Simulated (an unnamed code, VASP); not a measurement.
# GaP in two plane-wave programs, part 2 of 3

Wanted: the spread between two codes on one cell, functional and k mesh. The cell is taken from a series of runs on this material, whose earlier steps may have relaxed, scaled, displaced or heated it; both programs get it as it stands.

VASP 6.6.1 and the unnamed code.

So far: Starting point; the unnamed code: zone-centre phonons, LDA, pair 1.

### 3. VASP: zone-centre phonons, LDA, pair 1

Level of this step: LDA; plane waves and PAW (Ga_d, P) (VASP).

The same cell, functional (in two slightly different forms) and mesh now go to VASP, with its own data sets.

Lines of VASP's logs that name or quote its potential files are left out.

Input file INCAR:

```
SYSTEM = GaP
PREC = Accurate
ENCUT = 500
EDIFF = 1E-08
NELM = 120
ISMEAR = 0
SIGMA = 0.01
LREAL = .FALSE.
ALGO = Normal
GGA = PW92
NBANDS = 15
LORBIT = 11
LWAVE = .FALSE.
LCHARG = .FALSE.
ISIF = 2
IBRION = 8
LASPH = .TRUE.
GGA_COMPAT = .FALSE.
EFERMI = MIDGAP
NELMDL = -8
KPAR = 2
```

Input file POSCAR:

```
GaP
1.0
    3.9031171330      0.0000000000      0.0000000000
   -1.9515585665      3.3139201874      0.0000000000
    0.0000000000      0.0000000000     24.6000000000
Ga P
1 1
Direct
    0.3322440894      0.6644881789      0.4125704430
    0.6677559105      0.3355118211      0.4004376871
```

Input file KPOINTS:

```
Automatic mesh
0
Gamma
9 9 1
0 0 0
```

PAW data sets: Ga_d and P (LDA family, release 64).

Launch:

```console
$ mpirun -np 2 vasp_std
```

Numbers of over 12 decimals in the logs are rounded to 6 here.

What it wrote:

```text
[banner, memory and clock lines left out]
running    2 mpi-ranks, on    1 nodes
 distrk:  each k-point on    1 cores,    2 groups
 distr:  one band on    1 cores,    1 groups

 POSCAR found type information on POSCAR GaP
 POSCAR found :  2 types and       2 ions
|                                                                             |
|               ----> ADVICE to this user running VASP <----                  |
|                                                                             |
|     You enforced a specific xc type in the INCAR file but a different       |
|     [... a line on the potential file left out ...]
|     I HOPE YOU KNOW WHAT YOU ARE DOING!                                     |
|                                                                             |

 LDA part: xc-table for (Slater(with rela. corr.)+PW92), standard interpolation
 POSCAR, INCAR and KPOINTS ok, starting setup
 FFT: planning ... GRIDC
 FFT: planning ... GRID_SOFT
 FFT: planning ... GRID
 WAVECAR not read
 entering main loop
       N       E                     dE             d eps       ncg     rms          rms(c)
DAV:   1     0.800743956599E+02    0.80074E+02   -0.70179E+03   894   0.845E+02
DAV:   2    -0.131387419123E+01   -0.81388E+02   -0.76744E+02   925   0.176E+02
DAV:   3    -0.946455543564E+01   -0.81507E+01   -0.81087E+01   997   0.579E+01
DAV:   4    -0.983311314929E+01   -0.36856E+00   -0.36808E+00  1107   0.135E+01
DAV:   5    -0.983841518612E+01   -0.53020E-02   -0.53012E-02   994   0.146E+00
DAV:   6    -0.983858042265E+01   -0.16524E-03   -0.16523E-03  1121   0.311E-01
DAV:   7    -0.983858320061E+01   -0.27780E-05   -0.27777E-05  1043   0.352E-02
DAV:   8    -0.983858329116E+01   -0.90552E-07   -0.90534E-07  1177   0.724E-03    0.448E+00
DAV:   9    -0.937199969153E+01    0.46658E+00   -0.91821E-01  1062   0.136E+01    0.289E+00
DAV:  10    -0.930939055540E+01    0.62609E-01   -0.31441E-01  1030   0.340E+00    0.917E-01
DAV:  11    -0.930205132540E+01    0.73392E-02   -0.34455E-02  1009   0.223E+00    0.350E-01
DAV:  12    -0.930090876848E+01    0.11426E-02   -0.47875E-03  1104   0.704E-01    0.156E-01
DAV:  13    -0.930093369465E+01   -0.24926E-04   -0.59555E-04  1194   0.249E-01    0.722E-02
DAV:  14    -0.930098531231E+01   -0.51618E-04   -0.75070E-04   983   0.211E-01    0.460E-02
[...]
DAV:  23    -0.930237566751E+01   -0.10635E-04   -0.53378E-07   939   0.293E-03    0.117E-03
DAV:  24    -0.930237730125E+01   -0.16337E-05   -0.40688E-08   926   0.155E-03    0.912E-04
DAV:  25    -0.930237882273E+01   -0.15215E-05   -0.47991E-08   807   0.749E-04    0.209E-04
DAV:  26    -0.930237897962E+01   -0.15689E-06   -0.21608E-09   795   0.301E-04    0.122E-04
DAV:  27    -0.930237914083E+01   -0.16121E-06   -0.26056E-09   724   0.243E-04    0.934E-05
DAV:  28    -0.930237917911E+01   -0.38282E-07   -0.54446E-10   739   0.111E-04    0.278E-05
DAV:  29    -0.930237920340E+01   -0.24292E-07   -0.35058E-10   690   0.807E-05    0.229E-05
DAV:  30    -0.930237920619E+01   -0.27858E-08    0.25136E-11   767   0.505E-05
   1 F= -.93023792E+01 E0= -.93023792E+01  d E =0.000000E+00
 Linear response reoptimize wavefunctions to high precision
DAV:   1    -0.930237920976E+01   -0.35716E-08    0.32065E-11   676   0.274E-05
DAV:   2    -0.930237920979E+01   -0.31832E-10    0.74677E-11   795   0.147E-05
 Linear response DOF=           6
 Linear response progress:
  Degree of freedom:   1/  6
       N       E                     dE             d eps       ncg     rms          rms(c)
RMM:   1    -0.169199250897E+00   -0.16920E+00   -0.29337E-02  1507   0.817E+00
RMM:   2    -0.166859291851E+00    0.23400E-02   -0.38831E-02  2366   0.149E+00    0.767E-02
RMM:   3    -0.166794047792E+00    0.65244E-04   -0.28549E-03  2545   0.369E-01    0.622E-02
RMM:   4    -0.166613026102E+00    0.18102E-03   -0.31525E-04  2539   0.141E-01    0.139E-02
RMM:   5    -0.166577663970E+00    0.35362E-04   -0.74345E-05  2635   0.569E-02    0.362E-03
RMM:   6    -0.166563443985E+00    0.14220E-04   -0.14863E-05  2663   0.246E-02    0.116E-03
RMM:   7    -0.166561258974E+00    0.21850E-05   -0.41085E-06  2696   0.113E-02    0.516E-04
RMM:   8    -0.166559062320E+00    0.21967E-05   -0.97784E-07  2655   0.546E-03    0.132E-04
RMM:   9    -0.166558365541E+00    0.69678E-06   -0.24159E-07  2721   0.271E-03    0.694E-05
RMM:  10    -0.166558307336E+00    0.58206E-07   -0.59340E-08  2677   0.137E-03    0.368E-05
RMM:  11    -0.166558157564E+00    0.14977E-06   -0.33341E-08  2666   0.722E-04    0.132E-05
RMM:  12    -0.166558158795E+00   -0.12308E-08    0.51532E-09  2645   0.385E-04    0.116E-05
 first order change of Fermi-energy   0.21749E-03
 force on displaced ion       1 direction 1 : -13.886   0.005  -0.000
 Linear response progress:
  Degree of freedom:   2/  6
       N       E                     dE             d eps       ncg     rms          rms(c)
RMM:   1    -0.169166917363E+00   -0.16917E+00   -0.27654E-02   919   0.821E+00
RMM:   2    -0.166630048598E+00    0.25369E-02   -0.39179E-02  1442   0.152E+00    0.756E-02
RMM:   3    -0.166592078327E+00    0.37970E-04   -0.33133E-03  1549   0.393E-01    0.615E-02
RMM:   4    -0.166437180764E+00    0.15490E-03   -0.38835E-04  1573   0.147E-01    0.216E-02
RMM:   5    -0.166383014279E+00    0.54166E-04   -0.64279E-05  1607   0.552E-02    0.411E-03
[...]
RMM:   5    -0.177882884832E+00   -0.14622E-04   -0.64434E-05  1637   0.498E-02    0.502E-03
RMM:   6    -0.177888360588E+00   -0.54758E-05   -0.57697E-06  1613   0.187E-02    0.183E-03
RMM:   7    -0.177891225845E+00   -0.28653E-05   -0.10233E-06  1524   0.829E-03    0.101E-03
RMM:   8    -0.177895489099E+00   -0.42633E-05   -0.33313E-07  1635   0.396E-03    0.426E-04
RMM:   9    -0.177898383608E+00   -0.28945E-05   -0.23456E-07  1555   0.158E-03    0.364E-04
RMM:  10    -0.177900482528E+00   -0.20989E-05   -0.32713E-07  1448   0.157E-03    0.206E-04
RMM:  11    -0.177900925126E+00   -0.44260E-06   -0.69875E-08  1490   0.106E-03    0.955E-05
RMM:  12    -0.177901096768E+00   -0.17164E-06   -0.37129E-08  1561   0.498E-04    0.819E-05
RMM:  13    -0.177901273753E+00   -0.17698E-06   -0.15401E-08  1454   0.274E-04    0.397E-05
RMM:  14    -0.177901135837E+00    0.13792E-06   -0.96684E-09  1463   0.199E-04    0.181E-05
RMM:  15    -0.177901194903E+00   -0.59066E-07   -0.17745E-09  1474   0.116E-04    0.167E-05
RMM:  16    -0.177901253284E+00   -0.58381E-07   -0.67254E-10  1458   0.963E-05    0.850E-06
RMM:  17    -0.177901238068E+00    0.15216E-07   -0.34930E-10  1515   0.558E-05    0.392E-06
RMM:  18    -0.177901220190E+00    0.17878E-07   -0.30278E-10  1523   0.571E-05    0.367E-06
RMM:  19    -0.177901232880E+00   -0.12690E-07   -0.21919E-10  1489   0.447E-05    0.228E-06
RMM:  20    -0.177901230766E+00    0.21145E-08   -0.23724E-10  1515   0.318E-05    0.729E-07
 first order change of Fermi-energy   0.43615E+00
 force on displaced ion       1 direction 3 :  -0.000   0.043  -0.822
 Linear response progress:
  Degree of freedom:   4/  6
       N       E                     dE             d eps       ncg     rms          rms(c)
RMM:   1    -0.525430957571E-01   -0.52543E-01    0.60648E-03  2869   0.203E+00
RMM:   2    -0.483097923455E-01    0.42333E-02   -0.93685E-03  2309   0.676E-01    0.139E-01
RMM:   3    -0.485269022985E-01   -0.21711E-03   -0.95867E-04  2420   0.240E-01    0.698E-02
RMM:   4    -0.488223765105E-01   -0.29547E-03   -0.18372E-04  2382   0.902E-02    0.117E-02
RMM:   5    -0.488128944457E-01    0.94821E-05   -0.14403E-05  2649   0.284E-02    0.696E-03
RMM:   6    -0.487901279669E-01    0.22766E-04   -0.32500E-06  2539   0.111E-02    0.247E-03
RMM:   7    -0.488105781067E-01   -0.20450E-04   -0.84092E-07  2566   0.567E-03    0.733E-04
RMM:   8    -0.488092519768E-01    0.13261E-05   -0.11830E-07  2683   0.195E-03    0.284E-04
RMM:   9    -0.488091654702E-01    0.86507E-07   -0.36469E-08  2651   0.771E-04    0.694E-05
RMM:  10    -0.488089491913E-01    0.21628E-06   -0.66479E-09  2586   0.340E-04    0.195E-05
RMM:  11    -0.488091247978E-01   -0.17561E-06   -0.26818E-09  2651   0.159E-04    0.142E-05
RMM:  12    -0.488091279620E-01   -0.31641E-08   -0.12140E-09  2562   0.781E-05    0.334E-06
 first order change of Fermi-energy  -0.42419E-03
 force on displaced ion       2 direction 1 : -13.969   0.008  -0.001
 Linear response progress:
  Degree of freedom:   5/  6
       N       E                     dE             d eps       ncg     rms          rms(c)
RMM:   1    -0.518076802024E-01   -0.51808E-01    0.92047E-03  1725   0.203E+00
RMM:   2    -0.480924041965E-01    0.37153E-02   -0.10766E-02  1410   0.688E-01    0.138E-01
RMM:   3    -0.482375376098E-01   -0.14513E-03   -0.11374E-03  1482   0.253E-01    0.690E-02
RMM:   4    -0.485273860167E-01   -0.28985E-03   -0.18234E-04  1469   0.892E-02    0.118E-02
RMM:   5    -0.485267434845E-01    0.64253E-06   -0.14382E-05  1615   0.277E-02    0.785E-03
RMM:   6    -0.485026147916E-01    0.24129E-04   -0.44358E-06  1553   0.115E-02    0.243E-03
RMM:   7    -0.485246252638E-01   -0.22010E-04   -0.12722E-06  1540   0.614E-03    0.107E-03
RMM:   8    -0.485238383923E-01    0.78687E-06   -0.24743E-07  1582   0.230E-03    0.398E-04
RMM:   9    -0.485237172631E-01    0.12113E-06   -0.60456E-08  1641   0.884E-04    0.135E-04
RMM:  10    -0.485233675425E-01    0.34972E-06   -0.36250E-09  1526   0.393E-04    0.271E-05
RMM:  11    -0.485236401647E-01   -0.27262E-06   -0.64780E-09  1599   0.174E-04    0.812E-06
RMM:  12    -0.485236858290E-01   -0.45664E-07   -0.16753E-09  1580   0.849E-05    0.145E-05
RMM:  13    -0.485236865173E-01   -0.68822E-09   -0.95849E-10  1537   0.474E-05    0.506E-06
 first order change of Fermi-energy  -0.17351E-03
 force on displaced ion       2 direction 2 :  -0.000 -14.276   0.043
 Linear response progress:
  Degree of freedom:   6/  6
       N       E                     dE             d eps       ncg     rms          rms(c)
RMM:   1    -0.676126151143E-01   -0.67613E-01    0.40392E-02  1623   0.130E+00
RMM:   2    -0.677966963510E-01   -0.18408E-03   -0.38349E-03  1410   0.374E-01    0.497E-02
RMM:   3    -0.678860520834E-01   -0.89356E-04   -0.33359E-04  1525   0.120E-01    0.350E-02
RMM:   4    -0.679222551316E-01   -0.36203E-04   -0.35384E-05  1619   0.411E-02    0.234E-02
RMM:   5    -0.679434801100E-01   -0.21225E-04   -0.10305E-05  1590   0.188E-02    0.239E-03
RMM:   6    -0.679340601382E-01    0.94200E-05   -0.12331E-06  1465   0.778E-03    0.166E-03
RMM:   7    -0.679328749579E-01    0.11852E-05   -0.27393E-07  1629   0.316E-03    0.871E-04
RMM:   8    -0.679324625874E-01    0.41237E-06   -0.26778E-07  1471   0.198E-03    0.581E-04
RMM:   9    -0.679312002367E-01    0.12624E-05   -0.39707E-08  1600   0.819E-04    0.465E-04
RMM:  10    -0.679279881896E-01    0.32120E-05   -0.95317E-08  1435   0.825E-04    0.121E-04
RMM:  11    -0.679284776298E-01   -0.48944E-06   -0.15004E-08  1653   0.324E-04    0.866E-05
RMM:  12    -0.679288367166E-01   -0.35909E-06   -0.24567E-08  1600   0.300E-04    0.418E-05
RMM:  13    -0.679287635972E-01    0.73119E-07   -0.87700E-09  1516   0.169E-04    0.453E-05
RMM:  14    -0.679288005876E-01   -0.36990E-07   -0.60467E-09  1581   0.136E-04    0.201E-05
RMM:  15    -0.679288236630E-01   -0.23075E-07   -0.17439E-09  1486   0.735E-05    0.292E-05
RMM:  16    -0.679287745117E-01    0.49151E-07   -0.57166E-10  1612   0.430E-05    0.147E-05
RMM:  17    -0.679287977709E-01   -0.23259E-07   -0.48248E-10  1601   0.363E-05    0.121E-05
RMM:  18    -0.679288219142E-01   -0.24143E-07   -0.52914E-10  1598   0.242E-05    0.170E-06
RMM:  19    -0.679288346551E-01   -0.12741E-07   -0.51009E-10  1569   0.216E-05    0.338E-06
RMM:  20    -0.679288291355E-01    0.55196E-08   -0.42874E-10  1499   0.188E-05    0.200E-06
 first order change of Fermi-energy  -0.43597E+00
 force on displaced ion       2 direction 3 :   0.000   0.045  -0.854
 Linear response finished
```

Hardware: 2 MPI ranks of Intel Xeon Platinum 8488C (Sapphire Rapids), shared host.

OUTCAR, selected parts (step 3):

```text
ion  position               nearest neighbor table
   1  0.332  0.664  0.413-   2 2.24   2 2.26   2 2.26
   2  0.668  0.336  0.400-   1 2.24   1 2.26   1 2.26

  LATTYP: Found a base centered orthorhombic cell.
 ALAT       =     3.9031171330
 B/A-ratio  =     1.6980890270
 C/A-ratio  =     6.3026548171

 Subroutine GETGRP returns: Found  2 space group operations
 (whereof  2 operations were pure point group operations)

The static configuration has the point symmetry C_1h.

 Found     25 irreducible k-points:

   k-points           NKPTS =     25   k-points in BZ     NKDIM =     25   number of bands    NBANDS=     15

   dimension x,y,z NGX =    28 NGY =   28 NGZ =  180
   dimension x,y,z NGXF=    56 NGYF=   56 NGZF=  360

   ENCUT  =  500.0 eV  36.75 Ry    6.06 a.u.   7.12  7.01 44.85*2*pi/ulx,y,z

   NELECT =      18.0000    total number of electrons

 k-points in reciprocal lattice and weights: Automatic mesh
   0.00000000  0.00000000  0.00000000       0.012
   0.11111111 -0.00000000  0.00000000       0.049
   0.22222222 -0.00000000  0.00000000       0.049
   0.33333333  0.00000000  0.00000000       0.049
   0.44444444 -0.00000000  0.00000000       0.049
   0.00000000  0.11111111  0.00000000       0.025
   0.11111111  0.11111111  0.00000000       0.049
   0.22222222  0.11111111  0.00000000       0.049
   0.33333333  0.11111111  0.00000000       0.049
[...]
0.00000000  0.44444444  0.00000000       0.025
   0.11111111  0.44444444  0.00000000       0.025

 average (electrostatic) potential at core
       1 -75.3835       2 -93.0564

  Total       -1.0916836     -0.3701409     -0.0050101      0.0000000      0.0000367      0.0000000
  in kB       -5.4969102     -1.8637553     -0.0252270      0.0000000      0.0001848      0.0000000
  external PRESSURE =      -2.4619642 kB  Pullay stress =       0.0000000 kB

  energy-cutoff  :      500.00
  volume of cell :      318.19
      direct lattice vectors                 reciprocal lattice vectors
     3.903117133  0.000000000  0.000000000     0.256205480  0.150878709  0.000000000
    -1.951558566  3.313920187  0.000000000     0.000000000  0.301757418  0.000000000
     0.000000000  0.000000000 24.600000000     0.000000000  0.000000000  0.040650407

 POSITION                                       TOTAL-FORCE (eV/Angst)
 -----------------------------------------------------------------------------------
     -0.00000      2.20206     10.14923         0.000000      0.000501      0.002819
      1.95156      1.11186      9.85077        -0.000000     -0.000501     -0.002819
 -----------------------------------------------------------------------------------
    total drift:                               -0.000000      0.000532      0.000096

 Eigenvectors and eigenvalues of the dynamical matrix
 ----------------------------------------------------

   1 f  =   12.752189 THz    80.124364 2PiTHz  425.367222 cm-1    52.738790 meV
             X         Y         Z           dx          dy          dz
     -0.000000  2.202061 10.149233    -0.000000    0.554360   -0.001753
      1.951559  1.111859  9.850767     0.000000   -0.832271    0.002706

   2 f  =   12.605305 THz    79.201469 2PiTHz  420.467725 cm-1    52.131330 meV
             X         Y         Z           dx          dy          dz
     -0.000000  2.202061 10.149233     0.553477    0.000000   -0.000000
      1.951559  1.111859  9.850767    -0.832864   -0.000000    0.000000

   3 f  =    3.101176 THz    19.485260 2PiTHz  103.444080 cm-1    12.825426 meV
             X         Y         Z           dx          dy          dz
     -0.000000  2.202061 10.149233     0.000000    0.002110    0.547488
      1.951559  1.111859  9.850767     0.000000   -0.002468   -0.836807

   4 f/i=    0.003806 THz     0.023917 2PiTHz    0.126969 cm-1     0.015742 meV
             X         Y         Z           dx          dy          dz
     -0.000000  2.202061 10.149233    -0.000000    0.831264    0.041004
      1.951559  1.111859  9.850767    -0.000000    0.553692    0.027290

   5 f/i=    0.017203 THz     0.108088 2PiTHz    0.573823 cm-1     0.071145 meV
             X         Y         Z           dx          dy          dz
     -0.000000  2.202061 10.149233     0.832864    0.000000    0.000000
      1.951559  1.111859  9.850767     0.553477    0.000000    0.000000

   6 f/i=    0.026509 THz     0.166559 2PiTHz    0.884237 cm-1     0.109631 meV
             X         Y         Z           dx          dy          dz
     -0.000000  2.202061 10.149233     0.000000    0.041000   -0.835807
      1.951559  1.111859  9.850767     0.000000    0.027292   -0.546810

 ELASTIC MODULI CONTR FROM IONIC RELAXATION (kBar)
 Direction    XX          YY          ZZ          XY          YZ          ZX
 --------------------------------------------------------------------------------
 XX         -50.7568     15.1028     -3.6280     -0.0000    -12.0204     -0.0000
 YY          15.1028    -64.8496     -3.4623      0.0000     14.0794      0.0000
 ZZ          -3.6280     -3.4623     -0.6011      0.0000     -0.0688      0.0000
 XY          -0.0000      0.0000      0.0000    -29.6170     -0.0000    -13.8889
 YZ         -12.0204     14.0794     -0.0688     -0.0000     -4.6743     -0.0000
 ZX          -0.0000      0.0000      0.0000    -13.8889     -0.0000     -6.5132
 --------------------------------------------------------------------------------
```

Energies printed during the response cycles are not total energies of the cell.

### 4. Side by side

Known differences besides the potentials themselves: fixed occupations in the unnamed code, narrow Gaussian smearing in VASP; the unnamed code cuts the interaction across the vacuum, VASP repeats the sheet without a dipole correction; the cutoff is 420 eV in the unnamed code and 500 eV in VASP; VASP's log shows a relativistic correction to its local exchange, the unnamed code's none. Total energies have different zeros and are not compared.

Both answers:

```
             quantity  unnamed  VASP  difference
optical mode 1 (cm⁻¹)   104.2  103.4     +0.75 %
optical mode 2 (cm⁻¹)   421.6  420.5     +0.28 %
optical mode 3 (cm⁻¹)   426.2  425.4     +0.20 %
```

Modes are paired by rising frequency, not by their patterns, so a pair may set unlike modes beside each other; they are those without the splitting of longitudinal modes. Where the cell holds vacuum, a pressure given here is an average over it and none of the material.

### 5. The unnamed code: zone-centre phonons, LDA, pair 2

Second derivatives magnify differences that forces hide, and they need a tight electronic threshold.

The cell is taken from a series of runs on this material, whose earlier steps may have relaxed, scaled, displaced or heated it; both programs get it as it stands.

Input file input.yaml:

```yaml
crystal:
  lattice:
    - [3.8265854245, 0.0, 0.0]
    - [-1.9132927123, 3.3801985912, 0.0]
    - [0.0, 0.0, 24.6]
  atoms:
    - { symbol: Ga, position: [0.3343800679, 0.6687601358, 0.4125712688] }
    - { symbol: P, position: [0.6656199321, 0.3312398642, 0.4004368613] }
  periodic: [true, true, false]
kpoints:
  mp_grid: { grid: [9, 9, 1] }
hamiltonian:
  xc: lda
  pseudopotentials: { kind: paw, paw: { folder: soft_1 }, xc_functional: pbe }
scf:
  occupations: { method: fixed }
output:
  eigenvalues: true
phonons:
  method: dfpt
```

Launch:

```console
$ dft run input.yaml --threads 4 --pin off --max-ram 16384MiB --backend cpu --events-out ev --progress --plain --runs-dir out
```

What it wrote:

```text
[...]
Crystal: 2 atoms, lattice volume = 318.192 Å³
Basis set: ecut = 420 eV, 6275 PW (Γ), exchange–correlation on 54×54×360 points (8 copies of the dense FFT grid, shifted against one another)
Bands: 13, of which v1, the nominal top of the filled ones, is band 9 counted from 1 (8 counted from 0)
Symmetry: 2 space group operations
k-points: 25 of 81 (time reversal used)
[...]
k-point 2: bands = [... 5 lower, -16.2824, -9.2224, -7.2930, -6.7964, -2.7008, -1.4654 (-1.4654°), -0.2393, 0.2543]
  k-point 24: bands = [... 5 lower, -15.3396, -11.0658, -8.5260, -6.3170, -2.5745, -0.9593, -0.1643, 0.7190]
  ° read free of the cell's end (the report's vacuum.weakly_bound_levels)
[...]
ASR residual: 1.735e-4 → 0.000e0 eV/Å²; symmetrization residual: 2.093e-6 eV/Å²
  ASR residual per site (eV/Å²): 1.74e-4 1.11e-4
  Γ frequencies (cm⁻¹): 0.00 0.00 0.00 104.24 421.88 425.99
[...]
[key lines of the parts left out:]
SCF converged after 10 iterations
Free energy (F): -4432.622395 eV
Fermi energy:    -5.550622 eV
```

Run time: 19 s. Hardware: 4 threads of Arm Neoverse V2, shared host; peak memory 0.76 GiB.

[end of part 2 of 3]

[Lines on the potential files, build, host, timing and source positions are cut from VASP's logs without a mark.]

[Logs are printed without paths, hosts, clocks, repeated set-up lines and the standing remarks that a program may print on its own settings, such as how far it seeks lower states.]

[Hosts, paths, dates, database ids (printed as entryN), source tags and the programs' standing remarks are cut or masked in the printed files.]

[VASP runs that did not converge can be left out without a line of their own.]
